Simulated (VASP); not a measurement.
Data:

```
MgSe
1.0
    0.00000     2.75183     2.75183
    2.75183     0.00000     2.75183
    2.75183     2.75183     0.00000
Mg Se
1 1
Direct
  0.00000   0.00000   0.00000
  0.51363   0.48637   0.48637
```

The numbers are results of PBE GGA, VASP's PBE PAW potentials (set 64) (plane waves; VASP), not measurements. Settings: 480 eV cut-off, 8×8×8 Γ-centred mesh, Gaussian smearing of 0.050 eV, potentials Mg Se.

Question: What does the run give for the energy per atom (σ→0), largest force, band gap (on the k-mesh) with the smallest direct gap where there is one?

Answer: 
- band gap (on the k-mesh): 1.76 eV
- smallest direct gap (on the k-mesh): 2.41 eV
- energy per atom (σ→0): -3.742 eV/atom
- largest force: 0.161 eV/Å

The compound is MgSe in the rock salt structure. This cell was strained or had an atom moved on purpose.
